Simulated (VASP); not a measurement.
```
Lu
1.0
    1.75263    -2.96778     0.00000
    1.75263     2.96778     0.00000
    0.00000     0.00000     5.64436
Lu
2
Direct
  0.33333   0.66667   0.25000
  0.68571   0.35237   0.75000
```

The base run (VASP): PBE GGA, plane waves, VASP's PBE PAW potentials (set 64). Settings: 400 eV cut-off, 11×11×6 Γ-centred mesh, first-order Methfessel-Paxton smearing of 0.10 eV, potentials Lu_3.

One setting is varied; ΔE counts from the base run. The base run took about 60 core-seconds. Costs are core time on shared hosts, one run each; read them as rough ratios.

Pressures at a finite cut-off, here 400 eV, hold a Pulay part, which wasn't tested here.

| setting | cost over the base run | electronic steps | ΔE (meV/atom) | pressure (GPa) |
|---|---|---|---|---|
| ISYM = 1 | within a factor of 2 | 11 | 0.0 | 0.16 |
| SYMPREC = 1E-3 | within a factor of 2 | 11 | 0.0 | 0.16 |
| base run | reference | 11 | 0.0 | 0.16 |
| ISYM = 0 | within a factor of 2 | 12 | 0.0 | 0.15 |
| ISYM = -1 | about 3 times | 11 | 0.0 | 0.16 |

Left out are runs that failed, have no time on record or changed the cell.

The compound is Lu in the hcp structure. The cell was not relaxed at this level, it is distorted from the ideal structure.
